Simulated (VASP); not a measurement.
Elastic constants (GPa) of a crystal from PBEsol GGA, VASP's PBE PAW potentials (set 64) (VASP):

|  | xx | yy | zz | yz | xz | xy |
|---|---|---|---|---|---|---|
| xx | 48.1 | 16.8 | 16.8 | 0.0 | 0.0 | 0.0 |
| yy | 16.8 | 48.1 | 16.8 | 0.0 | 0.0 | 0.0 |
| zz | 16.8 | 16.8 | 48.1 | 0.0 | 0.0 | 0.0 |
| yz | 0.0 | 0.0 | 0.0 | 21.5 | 0.0 | 0.0 |
| xz | 0.0 | 0.0 | 0.0 | 0.0 | 21.5 | 0.0 |
| xy | 0.0 | 0.0 | 0.0 | 0.0 | 0.0 | 21.5 |

**Question.** Work out the Voigt, Reuss and Hill moduli, Young's modulus and Poisson's ratio.

**Answer.** All eigenvalues are positive (smallest 21.5 GPa), so the crystal is stable. K_V = (C11+C22+C33+2(C12+C13+C23))/9 = (144.3 + 2×50.4)/9 = 27.2 GPa; G_V = (144.3 − 50.4 + 3×64.5)/15 = 19.2 GPa. From the compliances, K_R = 27.2 GPa and G_R = 18.7 GPa. Hill: K = 27.2 GPa, G = 18.9 GPa, E = 9KG/(3K+G) = 46.1 GPa, ν = (3K−2G)/(2(3K+G)) = 0.218. K/G = 1.44, below Pugh's 1.75; universal anisotropy A^U = 0.12.

**Question.** With a density of 3.50 g/cm³, what are the mean sound speeds?

**Answer.** v_l = √((K+4G/3)/ρ) = 3.87 km/s and v_t = √(G/ρ) = 2.32 km/s. The crystal is Li2Te (antifluorite), cubic.

The compound is Li2Te in the antifluorite structure. It was relaxed first.
